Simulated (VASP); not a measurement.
# ZnCd3S4 (P1) in VASP: relaxation of volume and atoms at fixed shape with PBEsol

Aim: the relaxation of volume and atoms at fixed shape of ZnCd3S4 with PBEsol.

Everything below comes from runs of VASP 6.6.1. Logs are shortened: lines on timing, memory, paths and dates and some standing lists are left out, and cuts for length are marked.

## Step 1: The cell of the first run

The typed cell holds 64 atoms: a = 11.415 Å, b = 11.415 Å, c = 11.415 Å, α = 90.00°, β = 90.00°, γ = 90.00°.

## Step 2: Relaxation of volume and atoms at fixed shape, PBEsol

INCAR reads:

```
ALGO = Normal
EDIFF = 1E-7
EDIFFG = -0.03
ENCUT = 500
GGA = PS
GGA_COMPAT = F
IBRION = 2
ISIF = 8
ISMEAR = -1
ISYM = -1
KPAR = 1
LASPH = T
LCHARG = F
LREAL = Auto
LWAVE = F
NELM = 120
NELMIN = 4
NSW = 100
PREC = Accurate
SIGMA = 0.05
```

KPOINTS reads:

```
explicit points
1
Reciprocal
  0.25000000   0.25000000   0.25000000 1
```

POSCAR reads:

```
ZnCd3S4
1.0
   11.4148730000      0.0000000000      0.0000000000
    0.0000000000     11.4148730000      0.0000000000
    0.0000000000      0.0000000000     11.4148730000
Zn Cd S
8 24 32
Direct
    0.9983250000      0.0005540000      0.0046910000
    0.9988510000      0.0006450000      0.4968820000
    0.9988510000      0.4991340000      0.0009190000
    0.2518340000      0.2517040000      0.5009100000
    0.2518220000      0.9985010000      0.7503130000
    0.2495950000      0.5020670000      0.7482100000
    0.9987750000      0.2479920000      0.7499260000
    0.0006650000      0.7507130000      0.7475700000
    0.9973130000      0.4992980000      0.4989520000
    0.5006650000      0.0001770000      0.0001320000
    0.4970990000      0.9986520000      0.5018000000
    0.4995210000      0.4961060000      0.9996320000
    0.5006600000      0.5001030000      0.5007610000
    0.2481020000      0.2502360000      0.9987400000
    0.2497350000      0.7466610000      0.9959260000
    0.2492420000      0.7509890000      0.5033020000
    0.7513140000      0.2508570000      0.9950080000
    0.7498610000      0.2487680000      0.4989100000
    0.7503100000      0.7482060000      0.9970360000
    0.7496550000      0.7514550000      0.4994650000
    0.2502200000      0.0013840000      0.2482290000
    0.2497140000      0.5008100000      0.2510190000
    0.7509640000      0.0022540000      0.2495410000
    0.7486110000      0.9998970000      0.7510490000
    0.7514790000      0.4993010000      0.2511280000
    0.7470200000      0.4972890000      0.7508660000
    0.9987350000      0.2496930000      0.2533530000
    0.9991650000      0.7517610000      0.2518510000
    0.4993090000      0.2500320000      0.2496080000
    0.5000550000      0.2503190000      0.7528920000
    0.5011520000      0.7478890000      0.2503870000
    0.5005260000      0.7487150000      0.7507160000
    0.1250760000      0.1258470000      0.1258530000
    0.1260230000      0.1238460000      0.6288440000
    0.1247300000      0.6263130000      0.1232840000
    0.1269760000      0.6227100000      0.6246490000
    0.6278420000      0.1236940000      0.1235770000
    0.6255150000      0.1275580000      0.6238480000
    0.6245230000      0.6231120000      0.1265290000
    0.6246210000      0.6227900000      0.6255330000
    0.3751700000      0.3745240000      0.1251210000
    0.3726370000      0.3749310000      0.6257640000
    0.3770430000      0.8749760000      0.1270680000
    0.3778750000      0.8777910000      0.6238380000
    0.8756480000      0.3742730000      0.1250500000
    0.8760230000      0.3743070000      0.6267350000
    0.8757160000      0.8727640000      0.1230890000
    0.8735030000      0.8770240000      0.6229120000
    0.3755670000      0.1230640000      0.3751640000
    0.3757720000      0.1245860000      0.8762820000
    0.3784420000      0.6266200000      0.3733630000
    0.3758770000      0.6272360000      0.8761400000
    0.8778000000      0.1259900000      0.3739160000
    0.8764170000      0.1289600000      0.8725010000
    0.8750300000      0.6280380000      0.3769100000
    0.8767810000      0.6241740000      0.8774330000
    0.1267330000      0.3715010000      0.3760280000
    0.1237650000      0.3709150000      0.8729150000
    0.1274490000      0.8769740000      0.3775330000
    0.1246130000      0.8741400000      0.8716430000
    0.6259790000      0.3786730000      0.3736400000
    0.6249850000      0.3767130000      0.8757410000
    0.6239580000      0.8762260000      0.3775250000
    0.6222660000      0.8741070000      0.8736980000
```

Potentials or basis: VASP PAW PBE potentials, release 64 (Zn, Cd, S).

Command:

```sh
cat potpaw_PBE.64/Zn/POTCAR potpaw_PBE.64/Cd/POTCAR potpaw_PBE.64/S/POTCAR > POTCAR
mpirun -np 4 vasp_std > vasp.out
```

OUTCAR:

```text
EDIFF = 1E-7
   EDIFFG = -0.03
   ENCUT = 500
   GGA = PS
   IBRION = 2
   ISIF = 8
   ISMEAR = -1
   ISYM = -1
   LASPH = T
   LREAL = Auto
   NELM = 120
   NELMIN = 4
   NSW = 100
   PREC = Accurate

 ion  position               nearest neighbor table
   1  0.998  0.001  0.005-  47 2.43  33 2.46  54 2.52  60 2.54
   2  0.999  0.001  0.497-  53 2.43  59 2.45  48 2.47  34 2.52
   3  0.999  0.499  0.001-  56 2.44  45 2.45  35 2.47  58 2.51
   4  0.252  0.252  0.501-  42 2.43  57 2.44  49 2.49  34 2.51
   5  0.252  0.999  0.750-  34 2.46  60 2.46  44 2.46  50 2.48
   6  0.250  0.502  0.748-  36 2.42  42 2.46  52 2.50  58 2.52
[... 56 lines left out ...]
  63  0.624  0.876  0.378-  20 2.45  11 2.46  31 2.49  23 2.51
  64  0.622  0.874  0.874-  32 2.44  10 2.47  24 2.47  19 2.49

IMPORTANT INFORMATION: All symmetrisations will be switched off!
NOSYMM: (Re-)initialisation of all symmetry stuff for point group C_1.

----------------------------------------------------------------------------------------

                                     Primitive cell

  volume of cell :    1487.3503

  direct lattice vectors                    reciprocal lattice vectors
    11.414873000  0.000000000  0.000000000     0.087605004  0.000000000  0.000000000
     0.000000000 11.414873000  0.000000000     0.000000000  0.087605004  0.000000000
     0.000000000  0.000000000 11.414873000     0.000000000  0.000000000  0.087605004

  length of vectors
    11.414873000 11.414873000 11.414873000     0.087605004  0.087605004  0.087605004

  position of ions in fractional coordinates (direct lattice)
     0.998325000  0.000554000  0.004691000
     0.998851000  0.000645000  0.496882000
     0.998851000  0.499134000  0.000919000
     0.251834000  0.251704000  0.500910000
     0.251822000  0.998501000  0.750313000
     0.249595000  0.502067000  0.748210000
[... 56 lines left out ...]
     0.623958000  0.876226000  0.377525000
     0.622266000  0.874107000  0.873698000

  ion indices of the primitive-cell ions
   primitive index   ion index
                 1           1
                 2           2
                 3           3
                 4           4
                 5           5
                 6           6
[... 56 lines left out ...]
                63          63
                64          64

----------------------------------------------------------------------------------------

 KPOINTS: explicit points

Read explicit list of k-points.
[... 44 lines left out ...]
     AMIX_MAG =   1.60;   BMIX_MAG =  1.00
  volume/ion in A,a.u.               =      23.24       156.83
  Fermi-wavevector in a.u.,A,eV,Ry     =   1.193286  2.254984 19.373767  1.423932
  Thomas-Fermi vector in A             =   2.329304
   LORBIT       =      0    0 simple, 1 ext, 2 COOP (PROOUT), +10 PAW based schemes
   GGA     = PS    functional components
   LHFCALC =     F    Hartree Fock is set to
   AEXX    =    0.0000 exact exchange contribution
   IVDW    =     0    specifies the selected vdW correction
   LEPSILON=     F    determine dielectric tensor
   LRPA    =     F    only Hartree local field effects (RPA)
 conjugate gradient relaxation of ions
 non-spin polarized calculation
  energy-cutoff  :      500.00
  volume of cell :     1487.35
 maximum number of plane-waves:     37740
 NGX is ok and might be reduce to    84
   NGX = 41   NGY = 41   NGZ = 41

--------------------------------------- Ionic step        1  -------------------------------------------

 number of electron     575.9999920 magnetization

 Free energy of the ion-electron system (eV)
  ---------------------------------------------------
  ext. energy  EPLUGINS =         0.00000000
  ---------------------------------------------------
  free energy    TOTEN  =      -220.74494354 eV

  energy without entropy =     -220.74494354  energy(sigma->0) =     -220.74494354

------------------------ aborting loop because EDIFF is reached ----------------------------------------

  FORCE on cell =-STRESS in cart. coord.  units (eV):
  Direction    XX          YY          ZZ          XY          YZ          ZX
  --------------------------------------------------------------------------------------
  -------------------------------------------------------------------------------------
  Total       11.1794427     10.8565242     11.1581984     -1.9078677     -4.4865499     -4.0403612
  in kB       12.0425230     11.6946744     12.0196386     -2.0551598     -4.8329225     -4.3522869
  external PRESSURE =      11.9189453 kB  Pullay stress =       0.0000000 kB
[... 275 lines left out ...]
  FREE ENERGIE OF THE ION-ELECTRON SYSTEM (eV)
  ---------------------------------------------------
  free  energy   TOTEN  =      -222.2608440475 eV

  energy  without entropy=     -222.2608440412  energy(sigma->0) =     -222.26084404

[... ionic steps 4 to 11 ...]

--------------------------------------- Ionic step       12  -------------------------------------------

 number of electron     576.0000066 magnetization

------------------------ aborting loop because EDIFF is reached ----------------------------------------
[... 191 lines left out ...]
--------------------------------------- Ionic step       14  -------------------------------------------

 number of electron     576.0000061 magnetization

 Free energy of the ion-electron system (eV)
  ---------------------------------------------------
  ext. energy  EPLUGINS =         0.00000000
  ---------------------------------------------------
  free energy    TOTEN  =      -223.60499853 eV

  energy without entropy =     -223.60499852  energy(sigma->0) =     -223.60499852

 E-fermi :   2.4333     XC(G=0):  -9.5286

 val. band max:        1.3393795967   @ k =   0.2500   0.2500   0.2500
 cond. band min:       3.4944907011   @ k =   0.2500   0.2500   0.2500
 fundamental gap:      2.1551111043
 Fermi energy:         2.4333415042

 k-point     1 :       0.2500    0.2500    0.2500
  band No.  band energies     occupation
      1     -11.1582      2.00000
      2     -10.9699      2.00000
      3     -10.9019      2.00000
      4     -10.8663      2.00000
      5     -10.7755      2.00000
      6     -10.7396      2.00000
[... 292 lines left out ...]
    299       5.0554      0.00000
    300       5.1363      0.00000
 [bands above 300 left out]

------------------------ aborting loop because EDIFF is reached ----------------------------------------

  FORCE on cell =-STRESS in cart. coord.  units (eV):
  Direction    XX          YY          ZZ          XY          YZ          ZX
  --------------------------------------------------------------------------------------
  -------------------------------------------------------------------------------------
  Total        0.5424873     -0.6041160     -0.1913088     -1.3590040     -1.1693220     -0.7612968
  in kB        0.5820883     -0.6482158     -0.2052741     -1.4582098     -1.2546812     -0.8168706
  external PRESSURE =      -0.0904672 kB  Pullay stress =       0.0000000 kB
[... 79 lines left out ...]
  FREE ENERGIE OF THE ION-ELECTRON SYSTEM (eV)
  ---------------------------------------------------
  free  energy   TOTEN  =      -223.6049985262 eV

  energy  without entropy=     -223.6049985236  energy(sigma->0) =     -223.60499852

 reached required accuracy - stopping structural energy minimisation
```

Wall time 63 min (4 MPI ranks of Intel Xeon Platinum 8259CL at 2.50GHz (Skylake/Cascade Lake), shared host); peak memory 0.54 GiB.

What came out:

```yaml
Free_energy: -223.6050 eV
Relaxed_volume: 23.33 Å³/atom
Relaxed_cell: a = 11.430 Å, b = 11.430 Å, c = 11.430 Å, α = 90.00°, β = 90.00°, γ = 90.00°
Space_group_after_relaxing_to_0.1_Å: P1 (No. 1)
Energy_gained_by_relaxing: 44.7 meV/atom
Ionic_steps: 14
Pressure_after_relaxing: 0.0 GPa
Largest_force_after_relaxing: 0.023 eV/Å
Band_gap_on_the_k_mesh: 2.16 eV
```

Forces in eV/Å, atoms in the order of the input:
```
Zn   0.002 -0.005 -0.019
Zn   0.002 -0.009  0.007
Zn  -0.001  0.010 -0.006
Zn  -0.006  0.007 -0.003
Zn  -0.010  0.010 -0.007
Zn  -0.001 -0.010 -0.004
Zn  -0.005  0.004  0.003
Zn  -0.001  0.010  0.013
Cd   0.003  0.000  0.011
Cd   0.000 -0.002  0.002
Cd  -0.001 -0.001 -0.001
Cd   0.010  0.001 -0.007
Cd  -0.002  0.002 -0.001
Cd   0.001 -0.001 -0.009
Cd   0.006 -0.011  0.004
Cd   0.002  0.003 -0.006
Cd  -0.003  0.004  0.020
Cd  -0.008 -0.012 -0.004
Cd   0.000  0.009  0.011
Cd   0.002 -0.004 -0.005
Cd   0.003 -0.002  0.014
Cd   0.003 -0.013  0.001
Cd  -0.004  0.006  0.002
Cd   0.021 -0.008  0.001
Cd  -0.010 -0.001 -0.013
Cd  -0.004  0.009  0.002
Cd  -0.005 -0.007 -0.007
Cd  -0.002 -0.005 -0.020
Cd   0.009  0.000  0.019
Cd  -0.021 -0.001 -0.007
Cd   0.004  0.004  0.002
Cd  -0.007 -0.011  0.004
S    0.007 -0.005 -0.001
S   -0.003  0.001 -0.006
S    0.006 -0.005  0.003
S    0.009  0.006  0.005
S   -0.007 -0.006  0.000
S    0.000 -0.001  0.010
S   -0.004  0.008 -0.002
S    0.001  0.007  0.005
S    0.007 -0.002 -0.003
S   -0.016 -0.001 -0.003
S    0.003  0.015  0.003
S   -0.001 -0.003  0.003
S    0.003  0.008 -0.006
S   -0.005  0.003  0.004
S    0.014  0.015 -0.004
S    0.002 -0.007  0.003
S    0.001  0.004  0.004
S    0.003  0.000  0.002
S   -0.008 -0.007 -0.004
S    0.002  0.000 -0.006
S    0.002  0.001  0.006
S   -0.002  0.014  0.002
S    0.005 -0.005 -0.003
S    0.000  0.007  0.004
S   -0.010  0.003 -0.007
S    0.002  0.001  0.005
S   -0.006 -0.008 -0.007
S    0.004  0.004 -0.005
S    0.013 -0.005  0.010
S    0.001 -0.010 -0.008
S    0.006 -0.006  0.009
S   -0.003  0.000 -0.006
```

Step by step:
| step | energy change (eV) | largest force (eV/Å) | pressure (GPa) | volume (Å³) |
| --- | --- | --- | --- | --- |
| 1 | 0.0000 | 1.5158 | 1.19 | 1487.35 |
| 2 | -1.3030 | 0.9122 | -0.80 | 1524.88 |
| 3 | -1.5159 | 0.5971 | -1.79 | 1547.03 |
| 4 | -2.2423 | 0.5585 | -0.14 | 1501.33 |
| 5 | -2.2942 | 0.6324 | 0.53 | 1485.30 |
| 6 | -2.6127 | 0.4112 | 0.33 | 1487.50 |
| 7 | -2.7484 | 0.3588 | 0.13 | 1490.17 |
| 8 | -2.8290 | 0.1336 | -0.16 | 1496.52 |
| 9 | -2.8370 | 0.1205 | -0.28 | 1499.20 |
| 10 | -2.8468 | 0.0832 | 0.27 | 1486.91 |
| 11 | -2.8497 | 0.0956 | 0.09 | 1490.85 |
| 12 | -2.8565 | 0.0436 | 0.04 | 1492.11 |
| 13 | -2.8581 | 0.0445 | 0.00 | 1493.05 |
| 14 | -2.8601 | 0.0226 | -0.01 | 1493.18 |

Final structure:
```
Zn Cd S
1.0
    11.42976    0.00000    0.00000
     0.00000   11.42976    0.00000
     0.00000    0.00000   11.42976
Zn Cd S
8 24 32
Direct
  0.00349 0.00007 0.99087
  0.00635 0.00272 0.50915
  0.00395 0.49967 0.99082
  0.24347 0.24720 0.50920
  0.23870 0.00234 0.74815
  0.24013 0.49683 0.74990
  0.00868 0.24670 0.74971
  0.00635 0.75309 0.75189
  0.00552 0.49801 0.50826
  0.49691 0.00086 0.99679
  0.49387 0.00255 0.50380
  0.49571 0.49984 0.99702
  0.49378 0.49596 0.50500
  0.24073 0.25001 0.99176
  0.24145 0.75045 0.99113
  0.24435 0.75255 0.50833
  0.75981 0.24968 0.99576
  0.75647 0.24805 0.50272
  0.75911 0.74916 0.99579
  0.75644 0.75451 0.50496
  0.24515 0.00353 0.25223
  0.24505 0.49869 0.25049
  0.75789 0.00058 0.24980
  0.76108 0.00091 0.75028
  0.75574 0.49943 0.24737
  0.75942 0.50027 0.75288
  0.00372 0.24800 0.25022
  0.00268 0.75384 0.24772
  0.49731 0.24891 0.25259
  0.49094 0.25049 0.74863
  0.50013 0.75032 0.25024
  0.49420 0.74919 0.75034
  0.11615 0.11612 0.11377
  0.12445 0.12559 0.62748
  0.11631 0.61669 0.11532
  0.12401 0.62630 0.64240
  0.62745 0.12609 0.12331
  0.62592 0.12475 0.62841
  0.62677 0.62532 0.12093
  0.62666 0.62355 0.62642
  0.36963 0.37087 0.12202
  0.35305 0.37480 0.62726
  0.36871 0.87326 0.12345
  0.36304 0.88497 0.63626
  0.88901 0.38259 0.11528
  0.88645 0.36361 0.63567
  0.88644 0.88466 0.11275
  0.89560 0.87469 0.62746
  0.36267 0.13447 0.38566
  0.36103 0.11567 0.86536
  0.36988 0.62707 0.37783
  0.36166 0.61414 0.86461
  0.88763 0.11599 0.38543
  0.89546 0.12656 0.87207
  0.88040 0.62413 0.37758
  0.89488 0.62758 0.87197
  0.13166 0.36548 0.38541
  0.11600 0.38036 0.86472
  0.11704 0.88313 0.38526
  0.11726 0.88361 0.86513
  0.62766 0.37463 0.37688
  0.62509 0.37299 0.87254
  0.62542 0.87806 0.37728
  0.62754 0.87438 0.87209
```

Levels at points of the mesh, in eV from the valence-band top:
| k point | band 286 | band 287 | band 288 | band 289 | band 290 | band 291 |
| --- | --- | --- | --- | --- | --- | --- |
| (0.25, 0.25, 0.25) | -0.30 | -0.01 | 0.00 | 2.16 | 3.03 | 3.20 |

Caveat: the PAW data sets were made with another functional, which shifts forces and pressure a little; a shifted mesh leaves out Γ, where band edges can lie. A k mesh can miss the band edges.
